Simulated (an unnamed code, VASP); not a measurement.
# PtSe2 in two plane-wave programs

Aim: how closely do two programs agree when they are given the same cell, functional and k mesh? The cell is generated by rule, not measured, and may not be a known phase. The cell is taken from a series of runs on this material, whose earlier steps may have relaxed, scaled, displaced or heated it; both programs get it as it stands.

Calculated with the unnamed code; plane waves, with VASP 6.6.1 beside it; LDA.

The structure was built from a prototype and need not be the compound's stable phase.

### 1. The starting structure

The structure is cubic, space group Fm-3m (No. 225). Conventional cell: a = 6.162 Å, b = 6.162 Å, c = 6.162 Å, α = 90.00°, β = 90.00°, γ = 90.00°. Nearest to Pt lie 8 Se at 2.67 Å. Nearest to Se lie 4 Pt at 2.67 Å. Farther neighbours and most contacts between anions are not listed.

As a file:

```cif
data_structure
_symmetry_space_group_name_H-M 'P 1'
_symmetry_Int_Tables_number 1
_cell_length_a 4.3573
_cell_length_b 4.3573
_cell_length_c 4.3573
_cell_angle_alpha 60.000
_cell_angle_beta 60.000
_cell_angle_gamma 60.000
_cell_volume 58.50
loop_
_atom_site_label
_atom_site_type_symbol
_atom_site_fract_x
_atom_site_fract_y
_atom_site_fract_z
_atom_site_occupancy
Pt1 Pt 0.00000 0.00000 0.00000 1
Se2 Se 0.25000 0.25000 0.25000 1
Se3 Se 0.75000 0.75000 0.75000 1
```

### 2. VASP: zone-centre phonons, LDA

Second derivatives magnify differences that forces hide, and they need a tight electronic threshold.

Lines of VASP's logs that name or quote its potential files are left out.

INCAR

```
SYSTEM = PtSe2
PREC = Accurate
ENCUT = 500
EDIFF = 1E-08
NELM = 120
ISMEAR = 0
SIGMA = 0.27211
LREAL = .FALSE.
ALGO = Normal
GGA = CA
NBANDS = 17
LASPH = .TRUE.
LORBIT = 11
LWAVE = .FALSE.
LCHARG = .FALSE.
ISIF = 2
IBRION = 8
GGA_COMPAT = .FALSE.
KPAR = 2
```

POSCAR

```
PtSe2
1.0
    0.0000000000      3.0810533962      3.0810533962
    3.0810533962      0.0000000000      3.0810533962
    3.0810533962      3.0810533962      0.0000000000
Pt Se
1 2
Direct
    0.0000000000      0.0000000000      0.0000000000
    0.2500000000      0.2500000000      0.2500000000
    0.7500000000      0.7500000000      0.7500000000
```

KPOINTS

```
Automatic mesh
0
Gamma
10 10 10
0 0 0
```

Potentials, in the order of the species: Pt and Se (LDA family, release 64).

The run is started by

```console
mpirun -np 2 vasp_std
```

Numbers of over 12 decimals in the logs are rounded to 6 here.

What it wrote:

```text
[banner, memory and clock lines left out]
running    2 mpi-ranks, on    1 nodes
 distrk:  each k-point on    1 cores,    2 groups
 distr:  one band on    1 cores,    1 groups

 POSCAR found type information on POSCAR PtSe
 POSCAR found :  2 types and       3 ions
 LDA part: xc-table for (Slater(with rela. corr.)+CA(PZ))
 , standard interpolation
 POSCAR, INCAR and KPOINTS ok, starting setup
 FFT: planning ... GRIDC
 FFT: planning ... GRID_SOFT
 FFT: planning ... GRID
 WAVECAR not read
 entering main loop
       N       E                     dE             d eps       ncg     rms          rms(c)
DAV:   1     0.106032655961E+03    0.10603E+03   -0.98653E+03  1622   0.110E+03
DAV:   2    -0.112542040794E+02   -0.11729E+03   -0.11356E+03  2002   0.216E+02
DAV:   3    -0.162096766631E+02   -0.49555E+01   -0.49079E+01  1887   0.444E+01
DAV:   4    -0.162529160025E+02   -0.43239E-01   -0.43170E-01  1972   0.441E+00
DAV:   5    -0.162533361242E+02   -0.42012E-03   -0.42010E-03  1905   0.423E-01    0.134E+01
DAV:   6    -0.159849216435E+02    0.26841E+00   -0.41232E+00  1674   0.158E+01    0.978E+00
DAV:   7    -0.157671692758E+02    0.21775E+00   -0.82039E-01  1672   0.824E+00    0.509E+00
DAV:   8    -0.157507270245E+02    0.16442E-01   -0.66156E-02  1776   0.152E+00    0.814E-01
DAV:   9    -0.157472207049E+02    0.35063E-02   -0.71563E-03  1778   0.710E-01    0.310E-01
DAV:  10    -0.157469151917E+02    0.30551E-03   -0.19041E-03  1716   0.244E-01    0.253E-02
DAV:  11    -0.157469129959E+02    0.21958E-05   -0.49834E-05  1982   0.546E-02    0.207E-02
DAV:  12    -0.157469131237E+02   -0.12776E-06   -0.19045E-06  1789   0.111E-02    0.891E-03
DAV:  13    -0.157469129510E+02    0.17272E-06   -0.10029E-06  1801   0.529E-03    0.131E-03
DAV:  14    -0.157469129535E+02   -0.25805E-08   -0.80480E-08  1803   0.228E-03
   1 F= -.15746913E+02 E0= -.15698415E+02  d E =-.969958E-01
 Linear response reoptimize wavefunctions to high precision
DAV:   1    -0.157469129485E+02    0.50131E-08   -0.12788E-08  1867   0.998E-04
DAV:   2    -0.157469129486E+02   -0.60481E-10   -0.62422E-10   901   0.159E-04
 Linear response DOF=           2
 Linear response progress:
  Degree of freedom:   1/  2
       N       E                     dE             d eps       ncg     rms          rms(c)
RMM:   1    -0.264451892578E+00   -0.26445E+00   -0.27904E-01  5959   0.322E+00
RMM:   2    -0.258207497064E+00    0.62444E-02   -0.66401E-03  5238   0.484E-01    0.115E-01
RMM:   3    -0.258213196058E+00   -0.56990E-05   -0.22546E-04  5574   0.896E-02    0.710E-02
RMM:   4    -0.258513045238E+00   -0.29985E-03   -0.21073E-04  5725   0.768E-02    0.151E-02
RMM:   5    -0.258565883851E+00   -0.52839E-04   -0.15809E-05  5553   0.229E-02    0.756E-03
RMM:   6    -0.258598110682E+00   -0.32227E-04   -0.50022E-07  5822   0.505E-03    0.187E-03
RMM:   7    -0.258599086695E+00   -0.97601E-06   -0.24985E-07  5839   0.243E-03    0.922E-04
RMM:   8    -0.258586899619E+00    0.12187E-04   -0.50897E-08  5859   0.746E-04    0.192E-04
RMM:   9    -0.258585361086E+00    0.15385E-05   -0.49097E-08  5809   0.464E-04    0.541E-05
RMM:  10    -0.258585209605E+00    0.15148E-06   -0.59581E-08  5953   0.204E-04    0.159E-05
RMM:  11    -0.258585292529E+00   -0.82924E-07   -0.27212E-08  6156   0.141E-04    0.301E-06
RMM:  12    -0.258585322131E+00   -0.29602E-07   -0.36887E-08  6346   0.128E-04    0.179E-06
RMM:  13    -0.258585315407E+00    0.67243E-08   -0.26247E-08  5662   0.125E-04    0.483E-07
 first order change of Fermi-energy  -0.11265E-02
 force on displaced ion       1 direction 1 :  -0.088   0.000   0.000
 Linear response progress:
  Degree of freedom:   2/  2
       N       E                     dE             d eps       ncg     rms          rms(c)
RMM:   1    -0.822176859557E-01   -0.82218E-01    0.55779E-02 13687   0.149E+00
RMM:   2    -0.805866869909E-01    0.16310E-02   -0.22211E-03  9194   0.267E-01    0.116E-01
RMM:   3    -0.804564375179E-01    0.13025E-03   -0.96889E-05  9700   0.546E-02    0.629E-02
RMM:   4    -0.804442082226E-01    0.12229E-04   -0.58833E-05  9866   0.396E-02    0.159E-02
RMM:   5    -0.804431028246E-01    0.11054E-05    0.43185E-06  9848   0.664E-03    0.243E-03
RMM:   6    -0.804393596516E-01    0.37432E-05    0.10803E-06  9985   0.170E-03    0.585E-04
RMM:   7    -0.804388791578E-01    0.48049E-06   -0.38775E-07 10062   0.543E-04    0.262E-04
RMM:   8    -0.804387647374E-01    0.11442E-06   -0.34092E-07 10123   0.270E-04    0.680E-05
RMM:   9    -0.804389247972E-01   -0.16006E-06   -0.20909E-07 10233   0.126E-04    0.170E-05
RMM:  10    -0.804389186005E-01    0.61968E-08   -0.92612E-08 10466   0.981E-05    0.560E-06
 first order change of Fermi-energy   0.19810E-03
 force on displaced ion       2 direction 1 :  -1.390   0.000   0.000
 Linear response finished
```

OUTCAR, selected parts (step 2):

```text
ion  position               nearest neighbor table
   1  0.000  0.000  0.000-   2 2.67   3 2.67   3 2.67   3 2.67   3 2.67   2 2.67   2 2.67   2 2.67

  LATTYP: Found a face centered cubic cell.
 ALAT       =     6.1621067924

 Subroutine GETGRP returns: Found 48 space group operations
 (whereof 48 operations were pure point group operations)

The static configuration has the point symmetry O_h .

 Found     47 irreducible k-points:

   k-points           NKPTS =     47   k-points in BZ     NKDIM =     47   number of bands    NBANDS=     17

   dimension x,y,z NGX =    32 NGY =   32 NGZ =   32
   dimension x,y,z NGXF=    64 NGYF=   64 NGZF=   64

   ENCUT  =  500.0 eV  36.75 Ry    6.06 a.u.   7.94  7.94  7.94*2*pi/ulx,y,z

   NELECT =      22.0000    total number of electrons

 k-points in reciprocal lattice and weights: Automatic mesh
   0.00000000  0.00000000  0.00000000       0.001
   0.10000000  0.00000000  0.00000000       0.008
   0.20000000  0.00000000  0.00000000       0.008
   0.30000000  0.00000000  0.00000000       0.008
   0.40000000  0.00000000  0.00000000       0.008
   0.50000000  0.00000000  0.00000000       0.004
   0.10000000  0.10000000  0.00000000       0.006
   0.20000000  0.10000000  0.00000000       0.024
   0.30000000  0.10000000  0.00000000       0.024
[...]
-0.30000000  0.40000000  0.20000000       0.024
  -0.30000000  0.50000000  0.20000000       0.012

 average (electrostatic) potential at core
       1 -67.6264       2 -58.5187       3 -58.5187

  Total        0.0886455      0.0886455      0.0886455      0.0000000      0.0000000      0.0000000
  in kB        2.4279505      2.4279505      2.4279505      0.0000000      0.0000000      0.0000000
  external PRESSURE =       2.4279505 kB  Pullay stress =       0.0000000 kB

  energy-cutoff  :      500.00
  volume of cell :       58.50
      direct lattice vectors                 reciprocal lattice vectors
     0.000000000  3.081053396  3.081053396    -0.162282160  0.162282160  0.162282160
     3.081053396  0.000000000  3.081053396     0.162282160 -0.162282160  0.162282160
     3.081053396  3.081053396  0.000000000     0.162282160  0.162282160 -0.162282160

 POSITION                                       TOTAL-FORCE (eV/Angst)
 -----------------------------------------------------------------------------------
      0.00000      0.00000      0.00000         0.000000      0.000000     -0.000000
      1.54053      1.54053      1.54053         0.000000      0.000000      0.000000
      4.62158      4.62158      4.62158        -0.000000     -0.000000     -0.000000
 -----------------------------------------------------------------------------------
    total drift:                                0.000000     -0.000000      0.000000

 Eigenvectors and eigenvalues of the dynamical matrix
 ----------------------------------------------------

   1 f  =    2.895669 THz    18.194027 2PiTHz   96.589132 cm-1    11.975521 meV
             X         Y         Z           dx          dy          dz
      0.000000  0.000000  0.000000     0.000000    0.000000    0.000000
      1.540527  1.540527  1.540527     0.707015    0.011376    0.000000
      4.621580  4.621580  4.621580    -0.707015   -0.011376   -0.000000

   2 f  =    2.895669 THz    18.194027 2PiTHz   96.589132 cm-1    11.975521 meV
             X         Y         Z           dx          dy          dz
      0.000000  0.000000  0.000000     0.000000   -0.000000   -0.000000
      1.540527  1.540527  1.540527     0.000000   -0.000000   -0.707107
      4.621580  4.621580  4.621580    -0.000000    0.000000    0.707107

   3 f  =    2.895669 THz    18.194027 2PiTHz   96.589132 cm-1    11.975521 meV
             X         Y         Z           dx          dy          dz
      0.000000  0.000000  0.000000     0.000000    0.000000    0.000000
      1.540527  1.540527  1.540527    -0.011376    0.707015   -0.000000
      4.621580  4.621580  4.621580     0.011376   -0.707015    0.000000

   4 f  =    0.580710 THz     3.648711 2PiTHz   19.370416 cm-1     2.401624 meV
             X         Y         Z           dx          dy          dz
      0.000000  0.000000  0.000000    -0.009956    0.009730    0.578604
      1.540527  1.540527  1.540527     0.009920   -0.009694   -0.576472
      4.621580  4.621580  4.621580     0.009920   -0.009694   -0.576472

   5 f  =    0.580710 THz     3.648711 2PiTHz   19.370416 cm-1     2.401624 meV
             X         Y         Z           dx          dy          dz
      0.000000  0.000000  0.000000     0.508857    0.275723    0.004120
      1.540527  1.540527  1.540527    -0.506982   -0.274707   -0.004104
      4.621580  4.621580  4.621580    -0.506982   -0.274707   -0.004104

   6 f  =    0.580710 THz     3.648711 2PiTHz   19.370416 cm-1     2.401624 meV
             X         Y         Z           dx          dy          dz
      0.000000  0.000000  0.000000     0.275574   -0.508781    0.013298
      1.540527  1.540527  1.540527    -0.274559    0.506906   -0.013249
      4.621580  4.621580  4.621580    -0.274559    0.506906   -0.013249

   7 f/i=    0.067339 THz     0.423106 2PiTHz    2.246203 cm-1     0.278494 meV
             X         Y         Z           dx          dy          dz
      0.000000  0.000000  0.000000    -0.617979    0.531395    0.027300
      1.540527  1.540527  1.540527    -0.310132    0.266680    0.013701
      4.621580  4.621580  4.621580    -0.310132    0.266680    0.013701

   8 f/i=    0.067339 THz     0.423106 2PiTHz    2.246203 cm-1     0.278494 meV
             X         Y         Z           dx          dy          dz
      0.000000  0.000000  0.000000    -0.017453   -0.062062    0.812938
      1.540527  1.540527  1.540527    -0.008759   -0.031146    0.407972
      4.621580  4.621580  4.621580    -0.008759   -0.031146    0.407972

   9 f/i=    0.067339 THz     0.423106 2PiTHz    2.246203 cm-1     0.278494 meV
             X         Y         Z           dx          dy          dz
      0.000000  0.000000  0.000000    -0.531810   -0.615460   -0.058403
      1.540527  1.540527  1.540527    -0.266888   -0.308868   -0.029310
      4.621580  4.621580  4.621580    -0.266888   -0.308868   -0.029310

 ELASTIC MODULI CONTR FROM IONIC RELAXATION (kBar)
 Direction    XX          YY          ZZ          XY          YZ          ZX
 --------------------------------------------------------------------------------
 XX          -0.0000     -0.0000      0.0000      0.0000     -0.0000     -0.0000
 YY          -0.0000     -0.0000     -0.0000      0.0000      0.0000     -0.0000
 ZZ           0.0000     -0.0000     -0.0000     -0.0000      0.0000     -0.0000
 XY           0.0000      0.0000     -0.0000    -75.5788      0.0000      0.0000
 YZ          -0.0000      0.0000      0.0000     -0.0000    -75.5788      0.0000
 ZX          -0.0000     -0.0000     -0.0000      0.0000      0.0000    -75.5788
 --------------------------------------------------------------------------------
```

(Continued in part 2 of 2.)

[Lines on the potential files, build, host, timing and source positions are cut from VASP's logs without a mark.]

[Logs are printed without paths, hosts, clocks, repeated set-up lines and the standing remarks that a program may print on its own settings, such as how far it seeks lower states.]

[Hosts, paths, dates, database ids (printed as entryN), source tags and the programs' standing remarks are cut or masked in the printed files.]

[VASP runs that did not converge can be left out without a line of their own.]
